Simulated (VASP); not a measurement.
## The (0 0 1) face of ZrBr in VASP

How does the (0 0 1) face of ZrBr behave as a surface? The start is a cell from a database of measured crystal structures.

Program: VASP 6.6.1. Level of theory: PBEsol; plane waves and PAW (Zr_sv, Br), in the first sound run; inputs show where later runs differ. Results are calculated unless marked as measured.

**1. Starting point**

It takes space group R-3m (No. 166, trigonal). The conventional cell has a = 3.503 Å, b = 3.503 Å, c = 28.071 Å, α = 90.00°, β = 90.00°, γ = 120.00°. Nearest to Zr lie 3 Br at 2.74 Å. Nearest to Br lie 3 Zr at 2.74 Å. Farther neighbours and most contacts between anions are not listed.

Coordinates:

```
Zr Br
1.0
     1.75155    1.01126    9.35700
    -1.75155    1.01126    9.35700
     0.00000   -2.02252    9.35700
Zr Br
2 2
Direct
  0.79080 0.79080 0.79080
  0.20920 0.20920 0.20920
  0.60830 0.60830 0.60830
  0.39170 0.39170 0.39170
```

**2. The bulk reference**

The surface energy counts from the bulk crystal, run with the slab's cutoff and functional on a dense mesh.

Input file INCAR:

```
SYSTEM = ZrBr
PREC = Normal
ENCUT = 300
EDIFF = 1E-05
NELM = 120
ISMEAR = 0
SIGMA = 0.05
LREAL = .FALSE.
ALGO = Fast
GGA = PS
NBANDS = 25
LORBIT = 11
LWAVE = .FALSE.
LCHARG = .FALSE.
KPAR = 2
```

Input file POSCAR:

```
ZrBr
1.0
    1.7515500000      1.0112578640      9.3570000000
   -1.7515500000      1.0112578640      9.3570000000
    0.0000000000     -2.0225157280      9.3570000000
Zr Br
2 2
Direct
    0.7908000000      0.7908000000      0.7908000000
    0.2092000000      0.2092000000      0.2092000000
    0.6083000000      0.6083000000      0.6083000000
    0.3917000000      0.3917000000      0.3917000000
```

Input file KPOINTS:

```
Automatic mesh
0
Gamma
14 14 14
0 0 0
```

The projector-augmented-wave data sets are Zr_sv and Br (PBE family, release 64).

Launch:

```console
mpirun -np 2 vasp_std
```

Output:

```text
[banner, memory and clock lines left out]
running    2 mpi-ranks, on    1 nodes
 distrk:  each k-point on    1 cores,    2 groups
 distr:  one band on    1 cores,    1 groups

 POSCAR found type information on POSCAR ZrBr
 POSCAR found :  2 types and       4 ions
|                                                                             |
|               ----> ADVICE to this user running VASP <----                  |
|                                                                             |
|     You enforced a specific xc type in the INCAR file but a different       |
|     [... a line on the potential file left out ...]
|     I HOPE YOU KNOW WHAT YOU ARE DOING!                                     |
|                                                                             |

 LDA part: xc-table for (Slater+PW92), standard interpolation
 POSCAR, INCAR and KPOINTS ok, starting setup
 FFT: planning ... GRIDC
 FFT: planning ... GRID_SOFT
 FFT: planning ... GRID
 WAVECAR not read
 entering main loop
       N       E                     dE             d eps       ncg     rms          rms(c)
DAV:   1     0.227975474473E+03    0.22798E+03   -0.15190E+04 15776   0.953E+02
DAV:   2    -0.658870888476E+01   -0.23456E+03   -0.23000E+03 17699   0.293E+02
DAV:   3    -0.265397170348E+02   -0.19951E+02   -0.19836E+02 24058   0.638E+01
DAV:   4    -0.275995609666E+02   -0.10598E+01   -0.10588E+01 20104   0.137E+01
DAV:   5    -0.276206607924E+02   -0.21100E-01   -0.21097E-01 21373   0.188E+00    0.168E+01
RMM:   6    -0.263113006311E+02    0.13094E+01   -0.19339E+00 14892   0.681E+00    0.712E+00
RMM:   7    -0.260002861438E+02    0.31101E+00   -0.23376E+00 17102   0.583E+00    0.130E+00
RMM:   8    -0.260068721042E+02   -0.65860E-02   -0.21837E-01 20197   0.248E+00    0.665E-01
RMM:   9    -0.260113610647E+02   -0.44890E-02   -0.72457E-02 24453   0.108E+00    0.267E-01
RMM:  10    -0.260114699020E+02   -0.10884E-03   -0.13214E-02 22689   0.617E-01    0.148E-01
RMM:  11    -0.260122315970E+02   -0.76169E-03   -0.76915E-03 27068   0.342E-01    0.319E-02
RMM:  12    -0.260125163112E+02   -0.28471E-03   -0.30325E-03 26104   0.218E-01    0.228E-02
RMM:  13    -0.260127016661E+02   -0.18535E-03   -0.18255E-03 24412   0.154E-01    0.196E-02
WARNING in EDDRMM: call to ZHEGV failed, returncode =   8  4      9
WARNING in EDDRMM: call to ZHEGV failed, returncode =   8  4     10
WARNING in EDDRMM: call to ZHEGV failed, returncode =   8  4      4
RMM:  14    -0.260127877273E+02   -0.86061E-04   -0.85152E-04 23139   0.115E-01    0.156E-02
RMM:  15    -0.260128438781E+02   -0.56151E-04   -0.53224E-04 20828   0.857E-02    0.367E-03
WARNING in EDDRMM: call to ZHEGV failed, returncode =   6  3      8
WARNING in EDDRMM: call to ZHEGV failed, returncode =   8  4     14
WARNING in EDDRMM: call to ZHEGV failed, returncode =   6  3     13
RMM:  16    -0.260128752244E+02   -0.31346E-04   -0.29450E-04 20514   0.670E-02    0.272E-03
RMM:  17    -0.260128936517E+02   -0.18427E-04   -0.17676E-04 18138   0.524E-02    0.339E-03
WARNING in EDDRMM: call to ZHEGV failed, returncode =   8  4      6
RMM:  18    -0.260129044493E+02   -0.10798E-04   -0.10609E-04 17132   0.431E-02    0.292E-03
RMM:  19    -0.260129112292E+02   -0.67799E-05   -0.69950E-05 15176   0.356E-02
   1 F= -.26012911E+02 E0= -.26012248E+02  d E =-.132612E-02
```

The job ended after 4.8 min (2 MPI ranks of Intel Xeon 6975P-C (Granite Rapids), shared host; peak memory 0.9 GiB; 9.6 min of CPU time).

The logs omit lines about the potential files and the build; timing stands in the text.

OUTCAR, selected parts (step 2):

```text
ion  position               nearest neighbor table
   1  0.791  0.791  0.791-   4 2.74   4 2.74   4 2.74   2 3.13   2 3.13   2 3.13
   2  0.209  0.209  0.209-   3 2.74   3 2.74   3 2.74   1 3.13   1 3.13   1 3.13
   3  0.608  0.608  0.608-   2 2.74   2 2.74   2 2.74
   4  0.392  0.392  0.392-   1 2.74   1 2.74   1 2.74

  LATTYP: Found a trigonal (rhomboedric) cell.
 ALAT       =     9.5730882619
 COS(alpha) =     0.9330468602

 Subroutine GETGRP returns: Found 12 space group operations
 (whereof 12 operations were pure point group operations)

The static configuration has the point symmetry D_3d.

 Found    288 irreducible k-points:

   k-points           NKPTS =    288   k-points in BZ     NKDIM =    288   number of bands    NBANDS=     25

   dimension x,y,z NGX =    42 NGY =   42 NGZ =   42
   dimension x,y,z NGXF=    84 NGYF=   84 NGZF=   84

   ENCUT  =  300.0 eV  22.05 Ry    4.70 a.u.  13.52 13.52 13.52*2*pi/ulx,y,z

   NELECT =      38.0000    total number of electrons

 k-points in reciprocal lattice and weights: Automatic mesh
   0.00000000  0.00000000  0.00000000       0.000
   0.07142857  0.00000000  0.00000000       0.002
   0.14285714  0.00000000 -0.00000000       0.002
   0.21428571  0.00000000 -0.00000000       0.002
   0.28571429  0.00000000  0.00000000       0.002
   0.35714286  0.00000000  0.00000000       0.002
   0.42857143  0.00000000 -0.00000000       0.002
   0.50000000  0.00000000  0.00000000       0.001
   0.07142857  0.07142857  0.00000000       0.002
[...]
-0.42857143  0.50000000  0.42857143       0.002
   0.50000000  0.50000000  0.50000000       0.000

 average (electrostatic) potential at core
       1 -77.4646       2 -77.4646       3 -60.9867       4 -60.9867

 E-fermi :   6.6821

 k-point     1 :       0.0000    0.0000    0.0000
  band No.  band energies     occupation
    ...
     14       2.9029      2.00000
     15       3.0703      2.00000
     16       3.0703      2.00000
     17       4.0340      2.00000
     18       5.2402      2.00000
     19       6.9096      0.00000
     20       6.9096      0.00000
     21       7.2271      0.00000
     22       7.5451      0.00000
     23       7.5451      0.00000
    ...

 k-point     2 :       0.0714    0.0000    0.0000
  band No.  band energies     occupation
    ...
     14       2.7501      2.00000
     15       2.8608      2.00000
     16       3.0376      2.00000
     17       4.1802      2.00000
     18       5.2109      2.00000
     19       6.7470      0.06666
     20       6.9197      0.00000
     21       7.2930      0.00000
     22       7.5983      0.00000
     23       7.6104      0.00000
    ...

 k-point     3 :       0.1429    0.0000   -0.0000
  band No.  band energies     occupation
    ...
     15       2.7495      2.00000
     16       2.9373      2.00000
     17       4.3892      2.00000
     18       5.1439      2.00000
     19       6.4013      2.00000
     20       6.9936      0.00000
     21       7.3127      0.00000
     22       7.7517      0.00000
     23       7.7935      0.00000
     24       8.1672      0.00000
    ...

  Total       -0.8978079     -0.8978079     -0.4899723      0.0000000      0.0000000      0.0000000
  in kB      -14.4651080    -14.4651080     -7.8942301      0.0000000      0.0000000      0.0000000
  external PRESSURE =     -12.2748153 kB  Pullay stress =       0.0000000 kB

  energy-cutoff  :      300.00
  volume of cell :       99.44
      direct lattice vectors                 reciprocal lattice vectors
     1.751550000  1.011257864  9.357000000     0.285461448  0.164811244  0.035623954
    -1.751550000  1.011257864  9.357000000    -0.285461448  0.164811244  0.035623954
     0.000000000 -2.022515728  9.357000000     0.000000000 -0.329622488  0.035623954

 POSITION                                       TOTAL-FORCE (eV/Angst)
 -----------------------------------------------------------------------------------
      0.00000      0.00000     22.19855         0.000000     -0.000000      0.423316
      0.00000      0.00000      5.87245         0.000000     -0.000000     -0.423316
      0.00000      0.00000     17.07559         0.000000      0.000000      0.044369
      0.00000      0.00000     10.99541         0.000000      0.000000     -0.044369
 -----------------------------------------------------------------------------------
    total drift:                               -0.000000     -0.000000      0.000000

  FREE ENERGIE OF THE ION-ELECTRON SYSTEM (eV)
  ---------------------------------------------------
  free  energy   TOTEN  =       -26.0129112292 eV

  energy  without entropy=      -26.0115851090  energy(sigma->0) =      -26.01224817

 total charge
# of ion       s       p       d       tot
------------------------------------------
    1        2.183   5.976   1.542   9.701
    2        2.183   5.976   1.542   9.701
    3        1.606   3.243   0.036   4.885
    4        1.606   3.243   0.036   4.885
--------------------------------------------------
tot          7.579  18.437   3.156  29.172

[... 3 further parts left out ...]
```

The PAW data sets were made with PBE, which is usual practice but a small mismatch for other functionals.

Numbers from this step:

```yaml
electronic_cycles: 19
electrons: 38
free_energy_toten: -26.01 eV
energy_at_zero_smearing: -26.01 eV
fermi_energy: 6.682 eV
labelled_metallic_from_the_levels_on_this_mesh: yes
```

Force by atom:

| atom | x (eV/Å) | y (eV/Å) | z (eV/Å) | size |
| --- | --- | --- | --- | --- |
| Zr1 | 0.000 | 0.000 | 0.423 | 0.423 |
| Zr2 | 0.000 | 0.000 | -0.423 | 0.423 |
| Br3 | 0.000 | 0.000 | 0.044 | 0.044 |
| Br4 | 0.000 | 0.000 | -0.044 | 0.044 |

The bulk cell was not relaxed and keeps forces of up to 0.42 eV/Å. A relaxed slab gains this strain too, so surface energies counted from it come out too low.

Energy at zero smearing: -26.01225 eV.

(Continued in part 2 of 4.)

[Lines on the potential files, build, host, timing and source positions are cut from VASP's logs without a mark.]

[Logs are printed without paths, hosts, clocks, repeated set-up lines and the standing remarks that a program may print on its own settings, such as how far it seeks lower states.]

[Hosts, paths, dates, database ids (printed as entryN), source tags and the programs' standing remarks are cut or masked in the printed files.]

[In band tables of VASP the shares of atoms and orbitals are scaled to a sum of 1 inside the atoms' spheres.]

[Runs that stopped without an error message from VASP are left out.]
